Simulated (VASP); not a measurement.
Level of theory: PW91 GGA, VASP's PBE PAW potentials (set 64) (plane waves; VASP).

Input for VASP

### INCAR
```
! general
SYSTEM = Be
PREC   = Accurate
ENCUT  = 520
LREAL  = F   ! projection in real space or not
LASPH  = T   ! aspherical one-centre terms

! electronic loop
EDIFF  = 1E-7   ! SCF stop (eV)
NELM   = 100   ! most electronic steps
ALGO   = Normal   ! blocked Davidson

! smearing
ISMEAR = 1   ! Methfessel-Paxton
SIGMA  = 0.1

! functional
GGA    = 91   ! PW91

! ions
IBRION = 2   ! conjugate gradients
NSW    = 30   ! most ionic steps
ISIF   = 4
EDIFFG = -0.01

! output
LWAVE  = F
LCHARG = F
```

KPOINTS:
```
Automatic mesh
0
Gamma
18 18 10
0 0 0
```

POSCAR:
```
Be
1
    1.1561914559    -2.0025821720     0.0000000000
    1.1561914559     2.0025821720     0.0000000000
    0.0000000000     0.0000000000     3.6241469601
Be
2
Direct
  0.3333330000   0.6666670000   0.2500000000
  0.6666670000   0.3333330000   0.7500000000
```

POTCAR, in this order: Be (PBE.64 set). Program: vasp_std.

The run wrote:

File OSZICAR:
```
       N       E                     dE             d eps       ncg     rms          rms(c)
DAV:   1    -0.296694440617E+01   -0.29669E+01   -0.17270E+03  2700   0.538E+02
DAV:   2    -0.741980441791E+01   -0.44529E+01   -0.41537E+01  4212   0.592E+01
DAV:   3    -0.744763326341E+01   -0.27829E-01   -0.26361E-01  3354   0.425E+00
DAV:   4    -0.744766279480E+01   -0.29531E-04   -0.29532E-04  4062   0.135E-01
DAV:   5    -0.744766282347E+01   -0.28673E-07   -0.28777E-07  3312   0.183E-03    0.116E+00
DAV:   6    -0.741899982095E+01    0.28663E-01   -0.24149E-03  3168   0.751E-01    0.708E-01
DAV:   7    -0.740726556185E+01    0.11734E-01   -0.32758E-03  2730   0.984E-01    0.189E-02
DAV:   8    -0.740726395839E+01    0.16035E-05   -0.45951E-06  4302   0.272E-02    0.126E-02
DAV:   9    -0.740725959338E+01    0.43650E-05   -0.29983E-06  3012   0.213E-02    0.892E-04
DAV:  10    -0.740725914383E+01    0.44955E-06   -0.11201E-08  3120   0.122E-03    0.329E-04
DAV:  11    -0.740725901735E+01    0.12649E-06   -0.23035E-09  1776   0.700E-04    0.167E-05
DAV:  12    -0.740725901700E+01    0.35129E-09   -0.12943E-10  1830   0.174E-04
   1 F= -.74072590E+01 E0= -.74071837E+01  d E =-.740726E+01
       N       E                     dE             d eps       ncg     rms          rms(c)
DAV:   1    -0.740751594374E+01   -0.25693E-03   -0.22816E-03  3408   0.315E-01    0.174E-02
DAV:   2    -0.740751533495E+01    0.60879E-06   -0.10203E-05  3270   0.304E-02    0.108E-02
DAV:   3    -0.740751426456E+01    0.10704E-05   -0.52101E-07  3816   0.794E-03    0.285E-04
DAV:   4    -0.740751425504E+01    0.95236E-08   -0.34908E-09  2208   0.570E-04
   2 F= -.74075143E+01 E0= -.74074554E+01  d E =-.255238E-03
       N       E                     dE             d eps       ncg     rms          rms(c)
DAV:   1    -0.740752735140E+01   -0.13087E-04   -0.17542E-04  3396   0.873E-02    0.509E-03
DAV:   2    -0.740752724449E+01    0.10691E-06   -0.79095E-07  3288   0.849E-03    0.317E-03
DAV:   3    -0.740752710869E+01    0.13580E-06   -0.43660E-08  3042   0.230E-03    0.767E-05
DAV:   4    -0.740752710509E+01    0.36033E-08   -0.55956E-10  1710   0.242E-04
   3 F= -.74075271E+01 E0= -.74074680E+01  d E =-.268088E-03
```

**OUTCAR**
```
------------------------ aborting loop because EDIFF is reached ----------------------------------------
  FORCE on cell =-STRESS in cart. coord.  units (eV):
  Direction    XX          YY          ZZ          XY          YZ          ZX
  --------------------------------------------------------------------------------------
  Total       -0.6781921     -0.6781920     -0.6782515      0.0000000      0.0000000      0.0000000
  in kB      -64.7451775    -64.7451668    -64.7508441      0.0000000      0.0000000      0.0000000
  external PRESSURE =     -64.7470628 kB  Pullay stress =       0.0000000 kB
  volume of cell :       16.78
      direct lattice vectors                 reciprocal lattice vectors
     1.154296600 -1.999300194  0.000000000     0.433164232 -0.250087506  0.000000000
     1.154296600  1.999300194  0.000000000     0.433164232  0.250087506 -0.000000000
     0.000000000  0.000000000  3.636055274    -0.000000000  0.000000000  0.275023322
 POSITION                                       TOTAL-FORCE (eV/Angst)
 -----------------------------------------------------------------------------------
      1.15430      0.66643      0.90901         0.000000     -0.000000      0.000000
      1.15430     -0.66643      2.72704        -0.000000      0.000000      0.000000
 -----------------------------------------------------------------------------------
    total drift:                               -0.000000     -0.000003      0.000005
  FREE ENERGIE OF THE ION-ELECTRON SYSTEM (eV)
  ---------------------------------------------------
  free  energy   TOTEN  =        -7.4075271051 eV

  energy  without entropy=       -7.4073498818  energy(sigma->0) =       -7.40746803

 reached required accuracy - stopping structural energy minimisation
```
(Selected blocks of OUTCAR.)

File CONTCAR:
```
Be
   1.00000000000000
     1.1542966004416162   -1.9993001940842030    0.0000000000000000
     1.1542966004416162    1.9993001940842030    0.0000000000000000
     0.0000000000000000    0.0000000000000000    3.6360552738713001
  Be
     2
Direct
     0.3333330000000032    0.6666669999999968    0.2500000000000000
     0.6666669999999968    0.3333330000000032    0.7500000000000000
```

**OUTCAR**
```
 val. band max:        6.5902890274   @ k =   0.2778   0.1111   0.0000

 cond. band min:       6.7182000241   @ k =   0.3333   0.2778   0.2000


 Fermi energy:         6.7072175202

 k-point     1 :       0.0000    0.0000    0.0000
  band No.  band energies     occupation
      1      -4.4837      2.00000
      2       2.3015      2.00000
      3       7.4541     -0.00000
      4      21.7657      0.00000
      5      21.7657      0.00000
      6      24.5054      0.00000

 k-point     2 :       0.0556    0.0000    0.0000
  band No.  band energies     occupation
      1      -4.3969      2.00000
      2       2.4130      2.00000
      3       7.4844     -0.00000
      4      21.0653      0.00000
      5      21.2461      0.00000
      6      24.5008      0.00000

 k-point     3 :       0.1111    0.0000    0.0000
  band No.  band energies     occupation
      1      -4.1363      2.00000
      2       2.7474      2.00000
      3       7.5699     -0.00000
      4      19.3508      0.00000
      5      20.1944      0.00000
      6      24.4102      0.00000

 k-point     4 :       0.1667    0.0000    0.0000
  band No.  band energies     occupation
      1      -3.7018      2.00000
      2       3.3034      2.00000
      3       7.6874     -0.00000
      4      17.2295      0.00000
      5      19.0724      0.00000
      6      24.0694      0.00000

 k-point     5 :       0.2222    0.0000    0.0000
  band No.  band energies     occupation
      1      -3.0936      2.00000
      2       4.0787      2.00000
      3       7.7695     -0.00000
      4      15.1283      0.00000
      5      18.0380      0.00000
      6      22.8329      0.00000

 k-point     6 :       0.2778    0.0000    0.0000
  band No.  band energies     occupation
      1      -2.3129      2.00000
      2       5.0686      2.00000
      3       7.6405     -0.00000
      4      13.4024      0.00000
      5      17.1531      0.00000
      6      20.6089      0.00000
...
```

The compound is Be in the hcp structure, a metal: the band maximum and minimum printed above are only the mesh's levels next to the Fermi energy, not the edges of a gap. This cell is one point of a volume scan, at 1.06 of the reference volume. Symmetry was kept, so distortions that lower it aren't found.
